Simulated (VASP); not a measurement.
Data:

```
HfN
1.0
    0.00000     2.31691     2.22100
    2.25079     0.00000     2.22100
    2.25079     2.31691     0.00000
Hf N
1 1
Cartesian
  0.00000   0.00000   0.00000
  2.34858   2.31691   2.22100
```

These are PBE GGA, VASP's PBE PAW potentials (set 64) (plane waves; VASP) values and carry that method's errors. Run with 520 eV cut-off, 13×13×13 Γ-centred mesh, first-order Methfessel-Paxton smearing of 0.10 eV, potentials Hf_pv N.

Unless said otherwise, spin-orbit coupling is left out, though it shifts the bands of the heavy elements here.

Question: Predict the energy per atom (σ→0), pressure, largest force, band gap (on the k-mesh) with the smallest direct gap where there is one.

Answer: 
```json
{
  "band gap (on the k-mesh)": "none (metal, semimetal or under 0.01 eV)",
  "energy per atom (σ→0)": "-10.832 eV/atom",
  "pressure": "3.92 GPa",
  "largest_force": "1.199 eV/Å"
}
```

The absolute energy has meaning only against runs of the same code, potentials and settings.

The compound is HfN in the rock salt structure. The cell was not relaxed at this level, atoms are displaced from their ideal sites. The electron count is odd and the run is not spin-polarised, which forces a metal.
